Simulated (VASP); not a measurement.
# Ba2ZrNiO6 (I4/m) in VASP: single point with r2SCAN

Aim: the single point of Ba2ZrNiO6 with r2SCAN.

Program: VASP 6.6.1. These are calculated values, not measurements. Logs are shortened: lines on timing, memory, paths and dates and some standing lists are left out, and cuts for length are marked.

## (1) The cell of the first run

The structure is tetragonal, space group I4/m (No. 87). Conventional cell: a = 5.654 Å, b = 5.654 Å, c = 8.073 Å, α = 90.00°, β = 90.00°, γ = 90.00°. Within 2.6 Å of Zr (site symmetry 4/m) lie 6 O at 1.96 Å. Ni (site symmetry 4/m) has 6 O at 2.07 to 2.08 Å within 2.7 Å. Within 2.8 Å of O (site symmetry m) lie 1 Zr at 1.96 Å and 1 Ni at 2.07 Å and 2 Ba at 2.68 Å and 4 O at 2.77 Å. O (site symmetry 4) has 1 Zr at 1.96 Å and 1 Ni at 2.08 Å within 2.6 Å. Ba (site symmetry -4) has 12 O at 2.68 to 3.01 Å and 4 Zr at 3.47 Å and 4 Ni at 3.47 Å within 3.5 Å.

## (2) Single point, r2SCAN

The input, POSCAR:

```
Ba2ZrNiO6
1.0
    0.0000000000      5.6538090000      0.0000000000
    5.6538090000      0.0000000000      0.0000000000
    2.8269050000      2.8269050000     -4.0364910000
Zr Ni O Ba
1 1 6 2
Direct
    0.5000000000      0.5000000000      0.0000000000
    0.0000000000      0.0000000000      0.0000000000
    0.2277000000      0.2861000000      0.0000000000
    0.2861000000      0.7723000000      0.0000000000
    0.7723000000      0.7139000000      0.0000000000
    0.7139000000      0.2277000000      0.0000000000
    0.2571000000      0.2571000000      0.4858000000
    0.7429000000      0.7429000000      0.5142000000
    0.7500000000      0.2500000000      0.5000000000
    0.2500000000      0.7500000000      0.5000000000
```

The input, INCAR.step1:

```
  ALGO = Normal
  EDIFF = 1E-4
  ENCUT = 520
  GGA = PE
  ISMEAR = -1
  LASPH = True
  LCHARG = False
  LREAL = False
  LWAVE = True
  NBANDS = 50
  NELM = 60
  PREC = Accurate
  SIGMA = 0.1
```

The input, INCAR.step2:

```
  ALGO = Normal
  EDIFF = 1E-6
  ENCUT = 520
  ISIF = 2
  ISMEAR = -1
  ISTART = 1
  LASPH = True
  LCHARG = True
  LELF = True
  LMIXTAU = True
  LREAL = False
  LVHAR = True
  LWAVE = False
  METAGGA = R2SCAN
  NBANDS = 50
  NELM = 60
  PREC = Accurate
  SIGMA = 0.1
```

The input, KPOINTS:

```
k-points
0
Gamma
  6 6 6
```

Potentials or basis: VASP PAW PBE potentials, release 64 (Zr_sv, Ni, O, Ba_sv).

Command:

```console
$ cat potpaw_PBE.64/Zr_sv/POTCAR potpaw_PBE.64/Ni/POTCAR potpaw_PBE.64/O/POTCAR potpaw_PBE.64/Ba_sv/POTCAR > POTCAR
$ cp INCAR.step1 INCAR
$ mpirun -np 1 vasp_std > vasp.out
$ cp INCAR.step2 INCAR
$ mpirun -np 1 vasp_std > vasp.out
```

OUTCAR:

```text
EDIFF = 1E-6
   ENCUT = 520
   ISIF = 2
   ISMEAR = -1
   ISTART = 1
   LASPH = True
   LREAL = False
   METAGGA = R2SCAN
   NELM = 60
   PREC = Accurate

 ion  position               nearest neighbor table
   1  0.500  0.500  0.000-   3 1.96   4 1.96   5 1.96   6 1.96   7 1.96   8 1.96  10 3.47   9 3.47
                            10 3.47   9 3.47   9 3.47  10 3.47   9 3.47  10 3.47
   2  0.000  0.000  0.000-   3 2.07   4 2.07   5 2.07   6 2.07   8 2.08   7 2.08   9 3.47  10 3.47
                             9 3.47  10 3.47   9 3.47  10 3.47  10 3.47   9 3.47
   3  0.228  0.286  0.000-   1 1.96   2 2.07   9 2.68  10 2.68  10 3.01   9 3.01
   4  0.286  0.772  0.000-   1 1.96   2 2.07   9 2.68  10 2.68   9 3.01  10 3.01
   5  0.772  0.714  0.000-   1 1.96   2 2.07  10 2.68   9 2.68   9 3.01  10 3.01
   6  0.714  0.228  0.000-   1 1.96   2 2.07  10 2.68   9 2.68  10 3.01   9 3.01
   7  0.257  0.257  0.486-   1 1.96   2 2.08  10 2.83   9 2.83   9 2.83  10 2.83
   8  0.743  0.743  0.514-   1 1.96   2 2.08  10 2.83   9 2.83  10 2.83   9 2.83
   9  0.750  0.250  0.500-   4 2.68   3 2.68   5 2.68   6 2.68   7 2.83   8 2.83   8 2.83   7 2.83
                             4 3.01   5 3.01   3 3.01   6 3.01   2 3.47   1 3.47   2 3.47   1 3.47
  10  0.250  0.750  0.500-   6 2.68   5 2.68   3 2.68   4 2.68   7 2.83   8 2.83   8 2.83   7 2.83
                             6 3.01   3 3.01   5 3.01   4 3.01   2 3.47   1 3.47   2 3.47   1 3.47

  LATTYP: Found a body centered tetragonal cell.
 ALAT       =     5.6538090000
 C/A-ratio  =     1.4278837506

  Lattice vectors:

 A1 = (  -2.8269050000,   2.8269040000,   4.0364910000)
 A2 = (   2.8269040000,  -2.8269050000,   4.0364910000)
 A3 = (   2.8269050000,   2.8269050000,  -4.0364910000)

Analysis of symmetry for initial positions (statically):
=====================================================================
 Subroutine PRICEL returns:
 Original cell was already a primitive cell.

 Routine SETGRP: Setting up the symmetry group for a
 body centered tetragonal supercell.

 Subroutine GETGRP returns: Found  8 space group operations
 (whereof  8 operations were pure point group operations)
 out of a pool of 16 trial point group operations.

The static configuration has the point symmetry C_4h.

Analysis of symmetry for dynamics (positions and initial velocities):
=====================================================================
 Subroutine PRICEL returns:
 Original cell was already a primitive cell.

 Routine SETGRP: Setting up the symmetry group for a
 body centered tetragonal supercell.

 Subroutine GETGRP returns: Found  8 space group operations
 (whereof  8 operations were pure point group operations)
 out of a pool of 16 trial point group operations.

The dynamic configuration has the point symmetry C_4h.

 Subroutine INISYM returns: Found  8 space group operations
 (whereof  8 operations are pure point group operations),
 and found     1 'primitive' translations

----------------------------------------------------------------------------------------

                                     Primitive cell

  volume of cell :     129.0287

  direct lattice vectors                    reciprocal lattice vectors
     0.000000000  5.653809000  0.000000000     0.000000000  0.176871911  0.123869987
     5.653809000  0.000000000  0.000000000     0.176871911  0.000000000  0.123869987
     2.826905000  2.826905000 -4.036491000     0.000000000  0.000000000 -0.247739931

  length of vectors
     5.653809000  5.653809000  5.681200872     0.215933894  0.215933894  0.247739931

  position of ions in fractional coordinates (direct lattice)
     0.500000000  0.500000000  0.000000000
     0.000000000  0.000000000  0.000000000
     0.227700000  0.286100000  0.000000000
     0.286100000  0.772300000  0.000000000
     0.772300000  0.713900000  0.000000000
     0.713900000  0.227700000  0.000000000
     0.257100000  0.257100000  0.485800000
     0.742900000  0.742900000  0.514200000
     0.750000000  0.250000000  0.500000000
     0.250000000  0.750000000  0.500000000

  ion indices of the primitive-cell ions
   primitive index   ion index
                 1           1
                 2           2
                 3           3
                 4           4
                 5           5
                 6           6
                 7           7
                 8           8
                 9           9
                10          10

----------------------------------------------------------------------------------------

 KPOINTS: k-points

Automatic generation of k-mesh.
 Grid dimensions read from file:
 generate k-points for:    6    6    6

 Generating k-lattice:

  Cartesian coordinates                     Fractional coordinates (reciprocal lattice)
     0.000000000  0.029478652  0.020644998     0.166666667  0.000000000  0.000000000
     0.029478652  0.000000000  0.020644998     0.000000000  0.166666667  0.000000000
     0.000000000  0.000000000 -0.041289988     0.000000000  0.000000000  0.166666667

  Length of vectors
     0.035988982  0.035988982  0.041289988

  Shift w.r.t. Gamma in fractional coordinates (k-lattice)
     0.000000000  0.000000000  0.000000000

 Subroutine IBZKPT returns following result:
 ===========================================

 Found     36 irreducible k-points:

 Following reciprocal coordinates:
            Coordinates               Weight
  0.000000  0.000000  0.000000      1.000000
  0.166667  0.000000  0.000000      8.000000
  0.333333  0.000000  0.000000      8.000000
  0.500000  0.000000  0.000000      4.000000
  0.166667  0.166667  0.000000      8.000000
  0.333333  0.166667  0.000000      8.000000
[... 16 lines left out ...]
  0.333333  0.333333  0.166667      8.000000
  0.500000  0.333333  0.166667      8.000000
 [... further k-points ...]
   k-points           NKPTS =     36   k-points in BZ     NKDIM =     36   number of bands    NBANDS=     50
   number of dos      NEDOS =    301   number of ions     NIONS =     10
   total plane-waves  NPLWV =  74088
   dimension x,y,z NGX =    42 NGY =   42 NGZ =   42
   dimension x,y,z NGXF=    84 NGYF=   84 NGZF=   84
   ions per type =               1   1   6   2
   NGX,Y,Z   is equivalent  to a cutoff of  12.35, 12.35, 12.29 a.u.
   NGXF,Y,Z  is equivalent  to a cutoff of  24.70, 24.70, 24.58 a.u.
 SYSTEM =  unknown system
   PREC   = accura    normal or accurate (medium, high low for compatibility)
   ISTART =      1    job   : 0-new  1-cont  2-samecut
   ICHARG =      0    charge: 1-file 2-atom 10-const
   ISPIN  =      1    spin polarized calculation?
   LNONCOLLINEAR =      F non collinear calculations
   LSORBIT =      F    spin-orbit coupling
   LASPH  =      T    aspherical Exc in radial PAW
   ENCUT  =  520.0 eV  38.22 Ry    6.18 a.u.  10.51 10.51 10.56*2*pi/ulx,y,z
   NELM   =     60;   NELMIN=  2; NELMDL=  0     # of ELM steps
   EDIFF  = 0.1E-05   stopping-criterion for ELM
   LREAL  =      F    real-space projection
   EDIFFG = 0.1E-04   stopping-criterion for IOM
   NSW    =      0    number of steps for IOM
   IBRION =     -1    ionic relax: 0-MD 1-quasi-New 2-CG
   NFREE  =      0    steps in history (QN), initial steepest desc. (CG)
   ISIF   =      2    stress and relaxation
   ISYM   =      2    0-nonsym 1-usesym 2-fastsym
   POTIM  = 0.5000    time-step for ionic-motion
   TEBEG  =    0.0;   TEEND  =   0.0 temperature during run
   PSTRESS=    0.0 pullay stress
   NELECT =      78.0000    total number of electrons
   NUPDOWN=      -1.0000    fix difference up-down
   EMIN   =  10.00;   EMAX   =-10.00  energy-range for DOS
   EFERMI =   0.00;   METHOD = LEGACY
   ISMEAR =    -1;   SIGMA  =   0.10  broadening in eV -4-tet -1-fermi 0-gaus
   EFERMI_NEDOS =   21; number of points for ismear=-14 and -15
   IALGO  =     38    algorithm
   IMIX   =      4    mixing-type and parameters
     AMIX     =   0.40;   BMIX     =  1.00
     AMIX_MAG =   1.60;   BMIX_MAG =  1.00
  volume/ion in A,a.u.               =      12.90        87.07
  Fermi-wavevector in a.u.,A,eV,Ry     =   1.384239  2.615832 26.070347  1.916116
  Thomas-Fermi vector in A             =   2.508761
   LORBIT       =      0    0 simple, 1 ext, 2 COOP (PROOUT), +10 PAW based schemes
   METAGGA = R2SCAN    functional components
   LHFCALC =     F    Hartree Fock is set to
   AEXX    =    0.0000 exact exchange contribution
   IVDW    =     0    specifies the selected vdW correction
   LEPSILON=     F    determine dielectric tensor
   LRPA    =     F    only Hartree local field effects (RPA)
 non-spin polarized calculation
  energy-cutoff  :      520.00
  volume of cell :      129.03
 maximum number of plane-waves:      3495
   NGX = 21   NGY = 21   NGZ = 21

 number of electron      77.9999995 magnetization

 Free energy of the ion-electron system (eV)
  ---------------------------------------------------
  ext. energy  EPLUGINS =         0.00000000
  ---------------------------------------------------
  free energy    TOTEN  =      -147.79492138 eV

  energy without entropy =     -147.73929898  energy(sigma->0) =     -147.76711018

 E-fermi :   3.5011     XC(G=0): -11.9316

 val. band max:        3.4980558150   @ k =   0.0000   0.0000   0.5000
 cond. band min:       3.5267729404   @ k =   0.5000   0.5000   0.0000
 fundamental gap:      0.0287171255
 Fermi energy:         3.5010880190

 k-point     1 :       0.0000    0.0000    0.0000
  band No.  band energies     occupation
      1     -44.4726      2.00000
      2     -22.5837      2.00000
      3     -22.5837      2.00000
      4     -22.5747      2.00000
      5     -21.8399      2.00000
      6     -21.5555      2.00000
[... 42 lines left out ...]
     49      11.0158      0.00000
     50      11.3284      0.00000
[... 1217 lines left out ...]
     49      12.7104      0.00000
     50      12.8722      0.00000

 [... further k-points ...]

------------------------ aborting loop because EDIFF is reached ----------------------------------------

  FORCE on cell =-STRESS in cart. coord.  units (eV):
  Direction    XX          YY          ZZ          XY          YZ          ZX
  --------------------------------------------------------------------------------------
  -------------------------------------------------------------------------------------
  Total        9.9320602      9.9320602     10.5231653      0.0000042     -0.0000013     -0.0000013
  in kB      123.3285627    123.3285627    130.6684444      0.0000527     -0.0000162     -0.0000162
  external PRESSURE =     125.7751900 kB  Pullay stress =       0.0000000 kB

 VOLUME and BASIS-vectors are now :
 -----------------------------------------------------------------------------
  energy-cutoff  :      520.00
  volume of cell :      129.03
      direct lattice vectors                 reciprocal lattice vectors
     0.000000000  5.653809000  0.000000000     0.000000000  0.176871911  0.123869987
     5.653809000  0.000000000  0.000000000     0.176871911  0.000000000  0.123869987
     2.826905000  2.826905000 -4.036491000     0.000000000  0.000000000 -0.247739931

 POSITION                                       TOTAL-FORCE (eV/Angst)
 -----------------------------------------------------------------------------------
      2.82690      2.82690      0.00000         0.000000     -0.000000      0.000000
      0.00000      0.00000      0.00000         0.000000     -0.000000      0.000000
      1.61755      1.28737      0.00000        -3.273180     -2.751917      0.000000
      4.36644      1.61755      0.00000         2.751917     -3.273180      0.000000
      4.03625      4.36644      0.00000         3.273180      2.751917      0.000000
      1.28737      4.03625      0.00000        -2.751917      3.273180      0.000000
      2.82690      2.82690     -1.96093         0.000001      0.000001     -4.230075
      5.65381      5.65381     -2.07556        -0.000001     -0.000001      4.230075
      2.82690      5.65381     -2.01825        -0.000000     -0.000000      0.000000
      5.65381      2.82690     -2.01825        -0.000000     -0.000000      0.000000
 -----------------------------------------------------------------------------------
    total drift:                                0.000000      0.000000     -0.000000

  FREE ENERGIE OF THE ION-ELECTRON SYSTEM (eV)
  ---------------------------------------------------
  free  energy   TOTEN  =      -147.7949213847 eV

  energy  without entropy=     -147.7392989778  energy(sigma->0) =     -147.76711018
```

It took 19 min on 1 thread of Intel Xeon Platinum 8259CL at 2.50GHz (Skylake/Cascade Lake), shared host; peak memory 0.43 GiB.

What came out:

* Free energy: -147.7949 eV
* Pressure: 12.6 GPa
* Largest force: 4.276 eV/Å
* Band gap on the k mesh: 0.23 eV (least direct gap 0.24 eV)

Forces in eV/Å, atoms in the order of the input:
```
Zr   0.000  0.000  0.000
Ni   0.000  0.000  0.000
O   -3.273 -2.752  0.000
O    2.752 -3.273  0.000
O    3.273  2.752  0.000
O   -2.752  3.273  0.000
O    0.000  0.000 -4.230
O    0.000  0.000  4.230
Ba   0.000  0.000  0.000
Ba   0.000  0.000  0.000
```

Caveat: the cell stands under pressure; the PAW data sets were made with another functional, which shifts forces and pressure a little; spin-orbit coupling is left out, which moves the levels of the heavy elements; the run has no spin polarisation.

The gap in the log of VASP goes by the Fermi energy; the results here count the filled bands.